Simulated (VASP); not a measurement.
Level of theory: PBEsol GGA, VASP's PBE PAW potentials (set 64) (plane waves; VASP). For the alloy's cell: Numerical set-up: 400 eV cut-off, 5×5×5 Γ-centred mesh, tetrahedra with Blöchl corrections, potentials Sn_d Si.

| end member | E (eV/atom) | V (Å³/atom) | gap (eV) |
|---|---|---|---|
| Si (diamond) | -5.7459 | 20.08 | 0.46 |
| Sn (diamond) | -4.2319 | 34.93 | 0.00 |

An ordered cell with a fraction 0.25 of the second end member relaxes to

Space group R-3m, hexagonal axes (No. 166); a = b = 8.083 Å, c = 9.829 Å, α = β = 90.00°, γ = 120.00°

```csv
atom,site,symmetry,x,y,z
Sn,6c,3m,0.0000,0.0000,0.1369
Si,18h,.m,0.0155,0.5078,0.1218
```
(The calculation used a cell of 8 atoms; values per cell refer to that cell.)

Unless said otherwise, spin-orbit coupling is left out, though it shifts the bands of the heavy elements here.

Problem. Estimate the mixing energy, the deviation from a linear volume and the gap.

Solution. Its energy is -5.2459 eV/atom, so the mixing energy is 122 meV/atom. The volume of 23.17 Å³/atom lies -2.6 % from the linear mean. The cell is without a gap at this level.
